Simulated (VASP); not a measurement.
# LuP (CsCl type) (Pm-3m) in VASP: notebook

LuP (CsCl type) is run at these levels: LDA; tasks: single point.

Everything below comes from runs of VASP 6.6.1. Logs are shortened: lines on timing, memory, paths and dates and some standing lists are left out, and cuts for length are marked.

## (1) The cell of the first run

Symmetry: Pm-3m, No. 221, cubic system. Conventional cell: a = 3.078 Å, b = 3.078 Å, c = 3.078 Å, α = 90.00°, β = 90.00°, γ = 90.00°. Lu (site symmetry m-3m) has 8 P at 2.67 Å and 6 Lu at 3.08 Å within 3.5 Å. P (site symmetry m-3m) has 8 Lu at 2.67 Å and 6 P at 3.08 Å within 3.5 Å.

## (2) Single point, LDA (14.58 Å³/atom)

INCAR reads:

```
SYSTEM = LuP
ALGO = Normal
EDIFF = 1E-7
ENCUT = 520
GGA = CA
ISIF = 2
ISMEAR = -1
LASPH = .TRUE.
LCHARG = .FALSE.
LREAL = .FALSE.
LWAVE = .FALSE.
NBANDS = 22
NELM = 100
PREC = Accurate
SIGMA = 0.1
```

KPOINTS reads:

```
k-points
0
G
  12 12 12
  0 0 0
```

POSCAR reads:

```
LuP
1.0
    3.0779201599      0.0000000000      0.0000000000
    0.0000000000      3.0779201599      0.0000000000
    0.0000000000      0.0000000000      3.0779201599
Lu P
1 1
Direct
    0.0000000000      0.0000000000      0.0000000000
    0.5000000000      0.5000000000      0.5000000000
```

Potentials or basis: VASP PAW PBE potentials, release 64 (Lu, P).

Started as:

```
> cat potpaw_PBE.64/Lu/POTCAR potpaw_PBE.64/P/POTCAR > POTCAR
> mpirun -np 1 vasp_std > vasp.out
```

OUTCAR:

```text
SYSTEM = LuP
   EDIFF = 1E-7
   ENCUT = 520
   GGA = CA
   ISIF = 2
   ISMEAR = -1
   LASPH = .TRUE.
   LREAL = .FALSE.
   NELM = 100
   PREC = Accurate

 ion  position               nearest neighbor table
   1  0.000  0.000  0.000-   2 2.67   2 2.67   2 2.67   2 2.67   2 2.67   2 2.67   2 2.67   2 2.67

   2  0.500  0.500  0.500-   1 2.67   1 2.67   1 2.67   1 2.67   1 2.67   1 2.67   1 2.67   1 2.67

  LATTYP: Found a simple cubic cell.
 ALAT       =     3.0779201599

  Lattice vectors:

 A1 = (   3.0779201599,   0.0000000000,   0.0000000000)
 A2 = (   0.0000000000,   3.0779201599,   0.0000000000)
 A3 = (   0.0000000000,   0.0000000000,   3.0779201599)

Analysis of symmetry for initial positions (statically):
=====================================================================
 Subroutine PRICEL returns:
 Original cell was already a primitive cell.

 Routine SETGRP: Setting up the symmetry group for a
 simple cubic supercell.

 Subroutine GETGRP returns: Found 48 space group operations
 (whereof 48 operations were pure point group operations)
 out of a pool of 48 trial point group operations.

The static configuration has the point symmetry O_h .

Analysis of symmetry for dynamics (positions and initial velocities):
=====================================================================
 Subroutine PRICEL returns:
 Original cell was already a primitive cell.

 Routine SETGRP: Setting up the symmetry group for a
 simple cubic supercell.

 Subroutine GETGRP returns: Found 48 space group operations
 (whereof 48 operations were pure point group operations)
 out of a pool of 48 trial point group operations.

The dynamic configuration has the point symmetry O_h .

 Subroutine INISYM returns: Found 48 space group operations
 (whereof 48 operations are pure point group operations),
 and found     1 'primitive' translations

----------------------------------------------------------------------------------------

                                     Primitive cell

  volume of cell :      29.1590

  direct lattice vectors                    reciprocal lattice vectors
     3.077920160  0.000000000  0.000000000     0.324894717  0.000000000  0.000000000
     0.000000000  3.077920160  0.000000000     0.000000000  0.324894717  0.000000000
     0.000000000  0.000000000  3.077920160     0.000000000  0.000000000  0.324894717

  length of vectors
[... 78 lines left out ...]
   LSORBIT =      F    spin-orbit coupling
   LASPH  =      T    aspherical Exc in radial PAW
   ENCUT  =  520.0 eV  38.22 Ry    6.18 a.u.   5.72  5.72  5.72*2*pi/ulx,y,z
   NELM   =    100;   NELMIN=  2; NELMDL= -5     # of ELM steps
   EDIFF  = 0.1E-06   stopping-criterion for ELM
   LREAL  =      F    real-space projection
   EDIFFG = 0.1E-05   stopping-criterion for IOM
   NSW    =      0    number of steps for IOM
   IBRION =     -1    ionic relax: 0-MD 1-quasi-New 2-CG
   NFREE  =      0    steps in history (QN), initial steepest desc. (CG)
   ISIF   =      2    stress and relaxation
   ISYM   =      2    0-nonsym 1-usesym 2-fastsym
   POTIM  = 0.5000    time-step for ionic-motion
   TEBEG  =    0.0;   TEEND  =   0.0 temperature during run
   PSTRESS=    0.0 pullay stress
   NELECT =      30.0000    total number of electrons
   NUPDOWN=      -1.0000    fix difference up-down
   EMIN   =  10.00;   EMAX   =-10.00  energy-range for DOS
   EFERMI =   0.00;   METHOD = LEGACY
   ISMEAR =    -1;   SIGMA  =   0.10  broadening in eV -4-tet -1-fermi 0-gaus
   EFERMI_NEDOS =   21; number of points for ismear=-14 and -15
   IALGO  =     38    algorithm
   IMIX   =      4    mixing-type and parameters
     AMIX     =   0.40;   BMIX     =  1.00
     AMIX_MAG =   1.60;   BMIX_MAG =  1.00
  volume/ion in A,a.u.               =      14.58        98.39
  Fermi-wavevector in a.u.,A,eV,Ry     =   1.652689  3.123130 37.162710  2.731382
  Thomas-Fermi vector in A             =   2.741255
   LORBIT       =      0    0 simple, 1 ext, 2 COOP (PROOUT), +10 PAW based schemes
   GGA     = CA    functional components
   LHFCALC =     F    Hartree Fock is set to
   AEXX    =    0.0000 exact exchange contribution
   IVDW    =     0    specifies the selected vdW correction
   LEPSILON=     F    determine dielectric tensor
   LRPA    =     F    only Hartree local field effects (RPA)
 non-spin polarized calculation
  energy-cutoff  :      520.00
  volume of cell :       29.16
 maximum number of plane-waves:       840
 NGX is ok and might be reduce to    24
   NGX = 11   NGY = 11   NGZ = 11

 number of electron      30.0000012 magnetization

 Free energy of the ion-electron system (eV)
  ---------------------------------------------------
  ext. energy  EPLUGINS =         0.00000000
  ---------------------------------------------------
  free energy    TOTEN  =       -12.61612510 eV

  energy without entropy =      -12.57874321  energy(sigma->0) =      -12.59743415

 E-fermi :   7.3975     XC(G=0): -13.2913

 val. band max:        7.3448068462   @ k =   0.5000   0.3333   0.0833
 cond. band min:       7.4089359045   @ k =   0.5000   0.0000   0.0000
 fundamental gap:      0.0641290583
 Fermi energy:         7.3975108969

 k-point     1 :       0.0000    0.0000    0.0000
  band No.  band energies     occupation
      1     -47.8876      2.00000
      2     -18.5519      2.00000
      3     -18.5519      2.00000
      4     -18.5519      2.00000
      5      -6.0934      2.00000
      6       2.7944      2.00000
[... 589 lines left out ...]
     21      16.0175      0.00000
     22      18.8806      0.00000

 [... further k-points ...]

------------------------ aborting loop because EDIFF is reached ----------------------------------------

  FORCE on cell =-STRESS in cart. coord.  units (eV):
  Direction    XX          YY          ZZ          XY          YZ          ZX
  --------------------------------------------------------------------------------------
  -------------------------------------------------------------------------------------
  Total        6.9874536      6.9874536      6.9874536     -0.0000000     -0.0000000     -0.0000000
  in kB      383.9347913    383.9347913    383.9347913     -0.0000000     -0.0000000     -0.0000000
  external PRESSURE =     383.9347913 kB  Pullay stress =       0.0000000 kB

 VOLUME and BASIS-vectors are now :
 -----------------------------------------------------------------------------
  energy-cutoff  :      520.00
  volume of cell :       29.16
      direct lattice vectors                 reciprocal lattice vectors
     3.077920160  0.000000000  0.000000000     0.324894717  0.000000000  0.000000000
     0.000000000  3.077920160  0.000000000     0.000000000  0.324894717  0.000000000
     0.000000000  0.000000000  3.077920160     0.000000000  0.000000000  0.324894717

 POSITION                                       TOTAL-FORCE (eV/Angst)
 -----------------------------------------------------------------------------------
      0.00000      0.00000      0.00000         0.000000      0.000000      0.000000
      1.53896      1.53896      1.53896         0.000000      0.000000      0.000000
 -----------------------------------------------------------------------------------
    total drift:                                0.000000      0.000000      0.000000

  FREE ENERGIE OF THE ION-ELECTRON SYSTEM (eV)
  ---------------------------------------------------
  free  energy   TOTEN  =       -12.6161250996 eV

  energy  without entropy=      -12.5787432072  energy(sigma->0) =      -12.59743415
```

OSZICAR:

```text
N       E                     dE             d eps       ncg     rms          rms(c)
DAV:   1     0.119201334510E+03    0.11920E+03   -0.11995E+04  4916   0.450E+03
DAV:   2    -0.293332117122E+01   -0.12213E+03   -0.11590E+03  4184   0.457E+02
DAV:   3    -0.128162372837E+02   -0.98829E+01   -0.96754E+01  4238   0.842E+01
DAV:   4    -0.131905847285E+02   -0.37435E+00   -0.37244E+00  5082   0.150E+01
DAV:   5    -0.132034346956E+02   -0.12850E-01   -0.12846E-01  4678   0.263E+00    0.764E+00
DAV:   6    -0.126503322399E+02    0.55310E+00   -0.20424E+00  5742   0.611E+01    0.429E+00
DAV:   7    -0.126196921780E+02    0.30640E-01   -0.32313E-01  5760   0.139E+01    0.215E+00
DAV:   8    -0.126158498652E+02    0.38423E-02   -0.42065E-02  6060   0.187E+00    0.323E-01
DAV:   9    -0.126160356557E+02   -0.18579E-03   -0.21192E-03  6046   0.123E+00    0.167E-01
DAV:  10    -0.126161357786E+02   -0.10012E-03   -0.49923E-04  5464   0.441E-01    0.308E-02
DAV:  11    -0.126161255036E+02    0.10275E-04   -0.54156E-05  5358   0.598E-02    0.120E-02
DAV:  12    -0.126161251209E+02    0.38266E-06   -0.35483E-06  5796   0.447E-02    0.341E-03
DAV:  13    -0.126161250996E+02    0.21260E-07   -0.64750E-07  5174   0.660E-03
   1 F= -.12616125E+02 E0= -.12597434E+02  d E =-.373819E-01
```

It took 54 s on 1 thread of Intel Xeon 8259CL, shared host; peak memory 0.18 GiB.

What came out:

```yaml
Free_energy: -12.6161 eV
Pressure: 38.4 GPa
Band_gap_on_the_k_mesh: zero (bands 15 and 16 overlap by 1.58 eV)
```

Caveat: the cell stands under pressure; the PAW data sets were made with another functional, which shifts forces and pressure a little; spin-orbit coupling is left out, which moves the levels of the heavy elements.

## (3) Single point, LDA (16.40 Å³/atom)

This run uses another cell than the first one, of 16.40 Å³/atom.

INCAR reads:

```
SYSTEM = LuP
PREC     = Accurate       ! precision mode
ENCUT    = 520            ! plane-wave cutoff, eV
EDIFF    = 1E-6           ! SCF threshold, eV
ISMEAR   = -1             ! smearing method
SIGMA    = 0.1            ! smearing width, eV
LREAL    = .False.        ! projectors in reciprocal space
LASPH    = .True.         ! aspherical terms in the spheres
NELM     = 60             ! most SCF steps
ALGO     = Normal         ! electronic algorithm
ISIF     = 2              ! what is computed and relaxed
LWAVE    = .False.        ! write WAVECAR
LCHARG   = .False.        ! write CHGCAR
GGA      = CA             ! functional
NBANDS   = 22             ! bands
```

KPOINTS reads:

```
Automatic mesh
0
Gamma
  12 12 12
  0 0 0
```

POSCAR reads:

```
LuP
1.0
    3.2011659666      0.0000000000      0.0000000000
    0.0000000000      3.2011659666      0.0000000000
    0.0000000000      0.0000000000      3.2011659666
Lu P
1 1
Direct
    0.0000000000      0.0000000000      0.0000000000
    0.5000000000      0.5000000000      0.5000000000
```

Potentials or basis: VASP PAW PBE potentials, release 64 (Lu, P).

Started as:

```
> cat potpaw_PBE.64/Lu/POTCAR potpaw_PBE.64/P/POTCAR > POTCAR
> mpirun -np 1 vasp_std > vasp.out
```

Run time: 53 s. Hardware: 1 thread of Intel Xeon 8259CL, shared host; peak memory 0.18 GiB.

It converged, with:

```yaml
Free_energy: -13.2001 eV
Pressure: 14.8 GPa
Band_gap_on_the_k_mesh: zero (bands 15 and 16 overlap by 1.06 eV)
```

Levels at points of the mesh, in eV from the Fermi level:
| k point | band 11 | band 12 | band 13 | band 14 | band 15 | band 16 | band 17 | band 18 | band 19 | band 20 |
| --- | --- | --- | --- | --- | --- | --- | --- | --- | --- | --- |
| (0.00, 0.00, 0.00) | -4.74 | -4.68 | -1.42 | -1.42 | 0.62 | 0.62 | 0.62 | 5.24 | 5.24 | 5.24 |
| (0.50, 0.00, 0.00) | -4.70 | -4.65 | -4.65 | -1.10 | -1.10 | 0.19 | 5.52 | 6.19 | 7.01 | 7.92 |
| (0.50, 0.50, 0.00) | -4.65 | -4.65 | -3.42 | -3.42 | -1.47 | 1.93 | 2.35 | 2.35 | 4.39 | 8.19 |
| (0.50, 0.50, 0.50) | -4.74 | -4.67 | -4.67 | -4.67 | -4.44 | 4.64 | 4.64 | 4.64 | 8.44 | 8.44 |

Caveat: the cell stands under pressure; the PAW data sets were made with another functional, which shifts forces and pressure a little; spin-orbit coupling is left out, which moves the levels of the heavy elements.

## (4) Single point, LDA (16.40 Å³/atom)

This run uses another cell than the first one, of 16.40 Å³/atom.

INCAR reads:

```
PREC = Accurate ; ENCUT = 520
EDIFF = 1E-6 ; ISMEAR = -1
SIGMA = 0.1 ; LREAL = F
LASPH = T ; NELM = 100
ALGO = Normal ; ISIF = 2
LWAVE = F ; LCHARG = F
GGA = CA ; NBANDS = 22
```

KPOINTS reads:

```
regular mesh
0
Gamma
  12 12 12
```

POSCAR is that of step 3.

Started as:

```
> cat potpaw_PBE.64/Lu/POTCAR potpaw_PBE.64/P/POTCAR > POTCAR
> mpirun -np 1 vasp_std > vasp.out
```

Wall time 63 s (1 thread of Intel Xeon 8259CL, shared host); peak memory 0.18 GiB.

It converged, with:

| Item | Value |
| --- | --- |
| Free energy | -13.2001 eV |
| Pressure | 14.8 GPa |
| Band gap on the k mesh | zero (bands 15 and 16 overlap by 1.06 eV) |

Levels at points of the mesh, in eV from the Fermi level:
```tsv
k point	band 11	band 12	band 13	band 14	band 15	band 16	band 17	band 18	band 19	band 20
(0.00, 0.00, 0.00)	-4.74	-4.68	-1.42	-1.42	0.62	0.62	0.62	5.24	5.24	5.24
(0.50, 0.00, 0.00)	-4.70	-4.65	-4.65	-1.10	-1.10	0.19	5.52	6.19	7.01	7.92
(0.50, 0.50, 0.00)	-4.65	-4.65	-3.42	-3.42	-1.47	1.93	2.35	2.35	4.39	8.19
(0.50, 0.50, 0.50)	-4.74	-4.67	-4.67	-4.67	-4.44	4.64	4.64	4.64	8.44	8.44
```

Caveat: the cell stands under pressure; the PAW data sets were made with another functional, which shifts forces and pressure a little; spin-orbit coupling is left out, which moves the levels of the heavy elements.
